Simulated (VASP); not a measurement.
# CsNi: structure and properties in VASP, part 2 of 4

Aim: relax CsNi, then compute properties on the relaxed cell. The cell is generated by rule, not measured, and may not be a known phase. Left out of this account: 1 further run (elastic: elastic constants of a metal on too coarse a mesh).

VASP 6.6.1, plane waves and PAW; the level of theory is named at each step.

Still holding for the runs below: The k-mesh is coarse for a metal.

So far. Step 3 (Full relaxation (AM05)): It ends with forces that vanish by symmetry and a pressure of 0.01 GPa. The relaxed cell has a = 3.367, c = 5.272 Å (conventional setting).

## (4) Second relaxation

Level of this step: AM05, spin-polarised from a ferromagnetic start (one magnetic atom a cell); plane waves and PAW (Cs_sv, Ni); invented cell (VASP).

A relaxation keeps the plane waves of the cell it began with, so it is repeated from the new cell, on a basis made for it. The mesh changes with the cell too.

Input file INCAR:

```
SYSTEM = CsNi
PREC = Accurate
ENCUT = 400
EDIFF = 1E-06
NELM = 100
ISMEAR = 0
SIGMA = 0.05
LREAL = .FALSE.
ALGO = Normal
GGA = AM
NBANDS = 16
ISPIN = 2
MAGMOM = 0 1
LMAXMIX = 4
LORBIT = 11
LWAVE = .FALSE.
LCHARG = .FALSE.
IBRION = 2
NSW = 60
ISIF = 3
EDIFFG = -0.01
```

Input file POSCAR:

```
CsNi
1.0
    3.3668328075      0.0000000000      0.0000000000
   -1.6834164037      2.9157627432      0.0000000000
    0.0000000000      0.0000000000      5.2722068622
Cs Ni
1 1
Direct
    0.0000000000      0.0000000000      0.5000000000
    0.0000000000      0.0000000000      0.0000000000
```

Input file KPOINTS:

```
Automatic mesh
0
Gamma
8 8 4
0 0 0
```

PAW data sets: Cs_sv and Ni (PBE family, release 64).

Started as:

```bash
$ mpirun -np 1 vasp_std
```

Output:

```text
[banner, memory and clock lines left out]
running    1 mpi-ranks, on    1 nodes
 distrk:  each k-point on    1 cores,    1 groups
 distr:  one band on    1 cores,    1 groups

 POSCAR found type information on POSCAR CsNi
 POSCAR found :  2 types and       2 ions
 [... a notice as in an earlier step ...]

 LDA part: xc-table for (Slater+PW92), standard interpolation
 POSCAR, INCAR and KPOINTS ok, starting setup
 FFT: planning ... GRIDC
 FFT: planning ... GRID_SOFT
 FFT: planning ... GRID
 WAVECAR not read
 entering main loop
       N       E                     dE             d eps       ncg     rms          rms(c)
DAV:   1     0.102668951026E+03    0.10267E+03   -0.72152E+03  1920   0.949E+02
DAV:   2     0.260534757177E+01   -0.10006E+03   -0.92973E+02  2312   0.209E+02
DAV:   3    -0.397339030327E+01   -0.65787E+01   -0.65385E+01  2400   0.600E+01
DAV:   4    -0.407524268189E+01   -0.10185E+00   -0.10182E+00  2320   0.776E+00
DAV:   5    -0.407748944282E+01   -0.22468E-02   -0.22467E-02  2392   0.116E+00    0.546E+00
DAV:   6    -0.491383510279E+01   -0.83635E+00   -0.65230E+00  1944   0.339E+01    0.106E+01
DAV:   7    -0.378379881507E+01    0.11300E+01   -0.27500E+00  2216   0.218E+01    0.247E+00
DAV:   8    -0.376747673941E+01    0.16322E-01   -0.40773E-01  2544   0.528E+00    0.151E+00
DAV:   9    -0.374874671800E+01    0.18730E-01   -0.98251E-02  2304   0.326E+00    0.799E-01
DAV:  10    -0.375158140613E+01   -0.28347E-02   -0.35829E-03  2584   0.516E-01    0.474E-01
DAV:  11    -0.375321498598E+01   -0.16336E-02   -0.54838E-03  2272   0.629E-01    0.200E-01
DAV:  12    -0.375332236994E+01   -0.10738E-03   -0.13603E-03  2344   0.349E-01    0.451E-02
DAV:  13    -0.375334700400E+01   -0.24634E-04   -0.84784E-05  2456   0.788E-02    0.230E-02
DAV:  14    -0.375335363994E+01   -0.66359E-05   -0.97237E-06  2304   0.266E-02    0.633E-03
DAV:  15    -0.375335447684E+01   -0.83690E-06   -0.22552E-06  1704   0.153E-02
   1 F= -.37533545E+01 E0= -.37523868E+01  d E =-.375335E+01  mag=     0.0009
 curvature:   0.00 expect dE= 0.000E+00 dE for cont linesearch  0.000E+00
 trial: gam= 0.00000 g(F)=  0.742E-62 g(S)=  0.455E-03 ort = 0.000E+00 (trialstep = 0.100E+01)
 search vector abs. value=  0.455E-03
 bond charge predicted
       N       E                     dE             d eps       ncg     rms          rms(c)
DAV:   1    -0.375803606646E+01   -0.46824E-02   -0.75215E-02  2272   0.261E+00    0.653E-01
DAV:   2    -0.377639960062E+01   -0.18364E-01   -0.13892E-01  1936   0.409E+00    0.147E+00
DAV:   3    -0.375394070330E+01    0.22459E-01   -0.77635E-02  1984   0.325E+00    0.124E-01
DAV:   4    -0.375364283114E+01    0.29787E-03   -0.21228E-03  2320   0.258E-01    0.724E-02
DAV:   5    -0.375360198780E+01    0.40843E-04   -0.19257E-04  2376   0.169E-01    0.111E-02
DAV:   6    -0.375360058818E+01    0.13996E-05   -0.13707E-05  2192   0.337E-02    0.814E-03
DAV:   7    -0.375360007592E+01    0.51226E-06   -0.20791E-06  1096   0.148E-02
   2 F= -.37536001E+01 E0= -.37526836E+01  d E =-.245599E-03  mag=     0.0000
 trial-energy change:   -0.000246  1 .order   -0.000223   -0.000455    0.000009
 step:   0.9842(harm=  0.9796)  dis= 0.00000  next Energy=    -3.753600 (dE=-0.246E-03)
 reached required accuracy - stopping structural energy minimisation
```

Run time: 18 s. Hardware: 1 MPI rank of Intel Xeon 6975P-C (Granite Rapids), shared host; peak memory 0.18 GiB.

Parts of OUTCAR (step 4):

```text
  LATTYP: Found a hexagonal cell.
 ALAT       =     3.3668328075
 C/A-ratio  =     1.5659247618

The static configuration has the point symmetry D_6h.

 Found     30 irreducible k-points:

   k-points           NKPTS =     30   k-points in BZ     NKDIM =     30   number of bands    NBANDS=     16

   ENCUT  =  400.0 eV  29.40 Ry    5.42 a.u.   5.49  5.49  8.60*2*pi/ulx,y,z

   NELECT =      19.0000    total number of electrons

 E-fermi :   4.5873

 spin component 1
 k-point     1 :       0.0000    0.0000    0.0000
  band No.  band energies     occupation
    ...
      6       2.8946      1.00000
      7       3.6985      1.00000
      8       3.6985      1.00000
      9       3.8824      1.00000
     10       3.8824      1.00000
     11       6.3613      0.00000
     12       9.0294      0.00000
     13       9.0294      0.00000
     14       9.9954      0.00000
     15      13.4073      0.00000
    ...

 k-point     2 :       0.1250   -0.0000    0.0000
  band No.  band energies     occupation
    ...
      6       2.9857      1.00000
      7       3.5748      1.00000
      8       3.6784      1.00000
      9       3.8349      1.00000
     10       3.9497      1.00000
     11       7.0313      0.00000
     12       8.3733      0.00000
     13       9.4616      0.00000
     14       9.7129      0.00000
     15      13.2962      0.00000
    ...

 k-point     3 :       0.2500   -0.0000    0.0000
  band No.  band energies     occupation
    ...
      6       3.1003      1.00000
      7       3.2293      1.00000
      8       3.6295      1.00000
      9       3.7763      1.00000
     10       4.1131      1.00000
     11       6.2966      0.00000
     12       8.2626      0.00000
     13       9.8345      0.00000
     14      11.5829      0.00000
     15      12.2825      0.00000
    ...

 k-point     4 :       0.3750   -0.0000    0.0000
  band No.  band energies     occupation
    ...
      6       2.8000      1.00000
      7       3.1240      1.00000
      8       3.5803      1.00000
      9       4.2467      1.00000
     10       4.2830      1.00000
     11       5.4957      0.00000
     12       7.2893      0.00000
     13       8.3214      0.00000
     14      12.0252      0.00000
     15      12.7957      0.00000
    ...

  Total        0.0073438      0.0073438      0.0030607      0.0000000      0.0000000     -0.0000000
  in kB        0.2280695      0.2280695      0.0950544      0.0000000      0.0000000     -0.0000000
  external PRESSURE =       0.1837311 kB  Pullay stress =       0.0000000 kB

  energy-cutoff  :      400.00
  volume of cell :       51.59
      direct lattice vectors                 reciprocal lattice vectors
     3.366987488  0.000000000  0.000000000     0.297001401  0.171473839  0.000000000
    -1.683493744  2.915896700 -0.000000000    -0.000000000  0.342947677 -0.000000000
    -0.000000000  0.000000000  5.254736630    -0.000000000 -0.000000000  0.190304495

 POSITION                                       TOTAL-FORCE (eV/Angst)
 -----------------------------------------------------------------------------------
     -0.00000      0.00000      2.62737        -0.000000      0.000000      0.000000
      3.36699      0.00000      0.00000         0.000000      0.000000      0.000000
 -----------------------------------------------------------------------------------
    total drift:                                0.000000     -0.000000     -0.000000

  FREE ENERGIE OF THE ION-ELECTRON SYSTEM (eV)
  ---------------------------------------------------
  free  energy   TOTEN  =        -3.7536000759 eV

  energy  without entropy=       -3.7517670879  energy(sigma->0) =       -3.75268358

 total charge
# of ion       s       p       d       tot
------------------------------------------
    1        1.836   4.590   0.259   6.685
    2        0.363   0.173   8.480   9.015
--------------------------------------------------
tot          2.199   4.763   8.738  15.700

 magnetization (x)
# of ion       s       p       d       tot
------------------------------------------
    1        0.000  -0.000  -0.000  -0.000
    2        0.000   0.000   0.000   0.000
--------------------------------------------------
tot          0.000   0.000   0.000   0.000

[... 3 parts as in an earlier step ...]

[... 9 further parts left out ...]
```

CONTCAR:

```
CsNi
   1.00000000000000
     3.3669874878287844    0.0000000000000026    0.0000000000000000
    -1.6834937438643878    2.9158967002944141   -0.0000000000000000
    -0.0000000000000000    0.0000000000000000    5.2547366301304796
  Cs              Ni
     1     1
Direct
     0.0000000000000000    0.0000000000000000    0.5000000000000000
     1.0000000000000000    0.0000000000000000    0.0000000000000000
```

The moments of the start collapse, so the state is non-magnetic; other starts or orders were not tried.

The steps of the relaxation:

```csv
step,energy less that of the first step (eV),largest force (eV/Å),pressure (GPa),volume (Å³)
1,0.0000,0.0000,-0.14,51.76
2,-0.0002,0.0000,0.02,51.59
```

```csv
"conventional cell, symmetrised",before,after,change
a (Å),3.367,3.367,+0.0 %
b (Å),3.367,3.367,+0.0 %
c (Å),5.272,5.255,-0.3 %
volume (Å³/atom),25.88,25.79,-0.3 %
```

Final coordinates:

```cif
data_structure
_symmetry_space_group_name_H-M 'P 1'
_symmetry_Int_Tables_number 1
_cell_length_a 3.3670
_cell_length_b 3.3670
_cell_length_c 5.2547
_cell_angle_alpha 90.000
_cell_angle_beta 90.000
_cell_angle_gamma 120.000
_cell_volume 51.59
loop_
_atom_site_label
_atom_site_type_symbol
_atom_site_fract_x
_atom_site_fract_y
_atom_site_fract_z
_atom_site_occupancy
Cs1 Cs 0.00000 0.00000 0.50000 1
Ni2 Ni 0.00000 0.00000 0.00000 1
```

Numbers from this step:

```
irreducible k-points            : 30
free energy (TOTEN)             : -3.754 eV
energy at zero smearing         : -3.753 eV
Fermi energy                    : 4.587 eV
pressure                        : 0.01837 GPa
SCF cycles over all ionic steps : 22
```

The spin moment in the PAW sphere vanishes on all atoms.

It ends with forces that vanish by symmetry and a pressure of 0.02 GPa.

## (5) Density, ELF and potential (AM05)

The relaxed cell gets a fresh self-consistent run, on a basis set for its own volume, to fix the density and to check the remaining stress.

INCAR: that of step 4 with these lines changed.

```diff
@@ -16,6 +16,5 @@
 LWAVE = .FALSE.
-LCHARG = .FALSE.
-IBRION = 2
-NSW = 60
-ISIF = 3
-EDIFFG = -0.01
+LCHARG = .TRUE.
+ISIF = 2
+LELF = .TRUE.
+LVHAR = .TRUE.
```

Input file POSCAR:

```
CsNi
1.0
    3.3669874878      0.0000000000      0.0000000000
   -1.6834937439      2.9158967003      0.0000000000
    0.0000000000      0.0000000000      5.2547366301
Cs Ni
1 1
Direct
    0.0000000000      0.0000000000      0.5000000000
    0.0000000000      0.0000000000      0.0000000000
```

KPOINTS is that of step 4.

Started as:

```bash
$ mpirun -np 1 vasp_std
```

Output:

```text
[... set-up lines as in an earlier step ...]
 entering main loop
       N       E                     dE             d eps       ncg     rms          rms(c)
DAV:   1     0.101224243403E+03    0.10122E+03   -0.71498E+03  1936   0.951E+02
DAV:   2     0.234780983640E+01   -0.98876E+02   -0.92574E+02  2320   0.211E+02
DAV:   3    -0.397535685810E+01   -0.63232E+01   -0.62674E+01  2440   0.592E+01
DAV:   4    -0.407147860183E+01   -0.96122E-01   -0.96093E-01  2296   0.758E+00
DAV:   5    -0.407375760185E+01   -0.22790E-02   -0.22789E-02  2432   0.118E+00    0.544E+00
DAV:   6    -0.488522964042E+01   -0.81147E+00   -0.63881E+00  1920   0.336E+01    0.104E+01
DAV:   7    -0.378440107632E+01    0.11008E+01   -0.26856E+00  2232   0.216E+01    0.238E+00
DAV:   8    -0.376876751822E+01    0.15634E-01   -0.41560E-01  2536   0.533E+00    0.159E+00
DAV:   9    -0.374868756952E+01    0.20080E-01   -0.10249E-01  2296   0.338E+00    0.798E-01
DAV:  10    -0.375151360391E+01   -0.28260E-02   -0.35612E-03  2568   0.507E-01    0.487E-01
DAV:  11    -0.375322908010E+01   -0.17155E-02   -0.52435E-03  2280   0.622E-01    0.213E-01
DAV:  12    -0.375336547346E+01   -0.13639E-03   -0.14893E-03  2400   0.359E-01    0.415E-02
DAV:  13    -0.375338772527E+01   -0.22252E-04   -0.88723E-05  2496   0.820E-02    0.181E-02
DAV:  14    -0.375339177490E+01   -0.40496E-05   -0.96118E-06  2336   0.267E-02    0.722E-03
DAV:  15    -0.375339196814E+01   -0.19324E-06   -0.12355E-06  1664   0.120E-02
   1 F= -.37533920E+01 E0= -.37524762E+01  d E =-.183162E-02  mag=     0.0013
```

It took 13 s on 1 MPI rank; peak memory 0.18 GiB.

OUTCAR, selected parts (step 5):

```text
  LATTYP: Found a hexagonal cell.
 ALAT       =     3.3669874878
 C/A-ratio  =     1.5606641394

The static configuration has the point symmetry D_6h.

 Found     30 irreducible k-points:

   ENCUT  =  400.0 eV  29.40 Ry    5.42 a.u.   5.49  5.49  8.57*2*pi/ulx,y,z

   NELECT =      19.0000    total number of electrons

 E-fermi :   4.5874

 spin component 1
 k-point     1 :       0.0000    0.0000    0.0000
  band No.  band energies     occupation
    ...
      6       2.8944      1.00000
      7       3.6981      1.00000
      8       3.6981      1.00000
      9       3.8814      1.00000
     10       3.8814      1.00000
     11       6.3610      0.00000
     12       9.0294      0.00000
     13       9.0294      0.00000
     14       9.9954      0.00000
     15      13.4070      0.00000
    ...

 k-point     2 :       0.1250    0.0000    0.0000
  band No.  band energies     occupation
    ...
      6       2.9853      1.00000
      7       3.5744      1.00000
      8       3.6780      1.00000
      9       3.8340      1.00000
     10       3.9488      1.00000
     11       7.0311      0.00000
     12       8.3731      0.00000
     13       9.4615      0.00000
     14       9.7128      0.00000
     15      13.2962      0.00000
    ...

 k-point     3 :       0.2500    0.0000    0.0000
  band No.  band energies     occupation
    ...
      6       3.0998      1.00000
      7       3.2290      1.00000
      8       3.6291      1.00000
      9       3.7755      1.00000
     10       4.1122      1.00000
     11       6.2964      0.00000
     12       8.2625      0.00000
     13       9.8343      0.00000
     14      11.5829      0.00000
     15      12.2823      0.00000
    ...

 k-point     4 :       0.3750    0.0000    0.0000
  band No.  band energies     occupation
    ...
      6       2.7997      1.00000
      7       3.1234      1.00000
      8       3.5799      1.00000
      9       4.2461      1.00000
     10       4.2820      1.00000
     11       5.4954      0.00000
     12       7.2891      0.00000
     13       8.3212      0.00000
     14      12.0251      0.00000
     15      12.7956      0.00000
    ...

  Total        0.0032536      0.0032536     -0.0015830      0.0000000     -0.0000000      0.0000000
  in kB        0.1010430      0.1010430     -0.0491625      0.0000000     -0.0000000      0.0000000
  external PRESSURE =       0.0509745 kB  Pullay stress =       0.0000000 kB

  energy-cutoff  :      400.00
  volume of cell :       51.59
      direct lattice vectors                 reciprocal lattice vectors
     3.366987488  0.000000000  0.000000000     0.297001401  0.171473839  0.000000000
    -1.683493744  2.915896700  0.000000000     0.000000000  0.342947677  0.000000000
     0.000000000  0.000000000  5.254736630     0.000000000  0.000000000  0.190304495

 POSITION                                       TOTAL-FORCE (eV/Angst)
 -----------------------------------------------------------------------------------
      0.00000      0.00000      2.62737         0.000000      0.000000      0.000000
      0.00000      0.00000      0.00000        -0.000000      0.000000      0.000000
 -----------------------------------------------------------------------------------
    total drift:                                0.000000      0.000000     -0.000000

  FREE ENERGIE OF THE ION-ELECTRON SYSTEM (eV)
  ---------------------------------------------------
  free  energy   TOTEN  =        -3.7533919681 eV

  energy  without entropy=       -3.7515603486  energy(sigma->0) =       -3.75247616

 total charge
# of ion       s       p       d       tot
------------------------------------------
    1        1.836   4.590   0.259   6.685
    2        0.363   0.173   8.479   9.015
--------------------------------------------------
tot          2.199   4.763   8.738  15.700

 magnetization (x)
# of ion       s       p       d       tot
------------------------------------------
    1       -0.000  -0.000  -0.000  -0.000
    2       -0.000   0.000   0.001   0.001
--------------------------------------------------
tot         -0.000  -0.000   0.001   0.001

[... 3 parts as in an earlier step ...]

[... 11 further parts left out ...]
```

With spin, VASP writes an ELF for each channel.

Numbers from this step:

| Quantity | Value |
| --- | --- |
| SCF cycles | 15 |
| free energy (TOTEN) | -3.753 eV |
| energy at zero smearing | -3.752 eV |
| pressure | 0.005097 GPa |
| moment of the cell, from the last line of the log | 0 μB |

Valence electrons inside each PAW sphere by angular momentum. Sphere charges, by row:

| atom | s (e) | p (e) | d (e) | tot (e) |
| --- | --- | --- | --- | --- |
| Cs1 | 1.836 | 4.59 | 0.259 | 6.685 |
| Ni2 | 0.363 | 0.173 | 8.479 | 9.015 |

Valence density in the ac plane at fractional y = 0.000, with atoms of Cs and Ni within 0.2 Å of it. It is the smooth field of the valence electrons, not physical close to the nuclei.

Ten steps, logarithmic in the rise over the least value, from '_' (-1 e/Å³) to '@' (14 e/Å³), each cell a mean:
```
@@@@%%**++================++**%%@@
%%####++++================++++####
****++++====================++++**
++++++========================++++
++++++========================++++
++++++++====================++++++
++++++++++================++++++++
++++++++++++============++++++++++
++++++**++++++========++++++**++++
..--++++++++++========++++++++++--
__--++++**++++========++++**++++--
==++++**++++++========++++++**++++
++++++++++++============++++++++++
++++++++++================++++++++
++++++++====================++++++
++++++========================++++
++++++========================++++
++++++++====================++++++
####**++++================++++**##
@@@@%%**++================++**%%@@
@@@@%%##++================++##%%@@
```
Columns run along a (3.4 Å), rows up along c (5.3 Å). Atoms in or near the plane, at fractional coordinates: Cs at (0.00, 0.50), Ni at (0.00, 0.00).

Electrostatic potential energy in the ac plane at fractional y = 0.000, with atoms of Cs and Ni within 0.2 Å of it. With pseudopotentials it is smooth inside the atoms' cores, unlike the true potential.

Values in eV, 21 rows by 14 columns, each cell a mean:
```
-66 -64 -44 -16  -4   2   3   4   3   1  -5 -20 -50 -65
-54 -46 -25  -9  -1   2   3   4   3   1  -3 -11 -28 -49
-23 -18 -10  -4   0   2   3   4   3   2   0  -5 -11 -19
 -8  -6  -3  -1   1   2   3   3   3   2   1  -1  -4  -6
 -5  -4  -3  -1   0   2   2   2   2   1   0  -1  -3  -5
-10  -9  -7  -4  -1   0   1   1   1   0  -2  -4  -7  -9
-19 -17 -14  -9  -5  -2   0   0  -1  -2  -5 -10 -14 -18
-28 -26 -23 -17 -10  -4  -2  -2  -2  -5 -11 -18 -23 -27
-33 -31 -28 -22 -14  -7  -3  -3  -4  -8 -16 -23 -28 -32
-36 -34 -30 -25 -17  -8  -4  -3  -5 -10 -18 -26 -31 -35
-36 -35 -31 -25 -17  -8  -4  -3  -5 -10 -19 -26 -31 -35
-34 -32 -28 -23 -15  -7  -4  -3  -4  -8 -16 -24 -29 -32
-29 -27 -24 -18 -11  -5  -2  -2  -3  -6 -12 -19 -24 -28
-22 -20 -17 -11  -6  -2  -1  -1  -1  -3  -7 -12 -17 -21
-12 -10  -8  -4  -2   0   1   1   1   0  -2  -5  -8 -11
 -6  -5  -3  -2   0   1   2   2   2   1   0  -2  -4  -5
 -6  -5  -3  -1   1   2   3   3   3   2   1  -1  -3  -5
-17 -13  -8  -3   0   2   3   4   3   2   0  -3  -9 -14
-48 -39 -21  -8  -1   2   3   4   3   2  -2 -10 -24 -42
-66 -63 -40 -15  -3   2   3   4   3   1  -5 -18 -46 -65
-66 -66 -50 -20  -4   2   3   4   3   1  -6 -24 -55 -66
```
Columns run along a (3.4 Å; values clipped at the 3rd and 97th percentile), rows up along c (5.3 Å). Atoms in or near the plane, at fractional coordinates: Cs at (0.00, 0.50), Ni at (0.00, 0.00).

ELF of down spins in the ac plane at fractional y = 0.000, with atoms of Cs and Ni within 0.2 Å of it. It is the smooth field of the valence electrons, not physical close to the nuclei.

Ten even steps from '0' (0.00) to '9' (0.90), each cell a mean:
```
00001112332111000
00012122332212100
11122222222222211
22222222222222222
33322211111122233
66654211001124566
99887531001357889
99999852002589999
67899973003799987
34799984114899974
24799984114899974
67899973003799987
89999862002689999
99988631001368899
77654311001134567
33332211111122333
22222222222222222
11222222222222221
00112122332212110
00011112332111100
00001112332111000
```
Columns run along a (3.4 Å), rows up along c (5.3 Å). Atoms in or near the plane, at fractional coordinates: Cs at (0.00, 0.50), Ni at (0.00, 0.00).

In this run the pressure is 0.01 GPa, small enough to go on.

(Part 2 of 4 ends here.)

[Lines on the potential files, build, host, timing and source positions are cut from VASP's logs without a mark.]

[Logs are printed without paths, hosts, clocks, repeated set-up lines and the standing remarks that a program may print on its own settings, such as how far it seeks lower states.]

[Hosts, paths, dates, database ids (printed as entryN), source tags and the programs' standing remarks are cut or masked in the printed files.]

[A measured line is paired with the nearest computed mode of its activity, which favours agreement.]

[In band tables of VASP the shares of atoms and orbitals are scaled to a sum of 1 inside the atoms' spheres.]
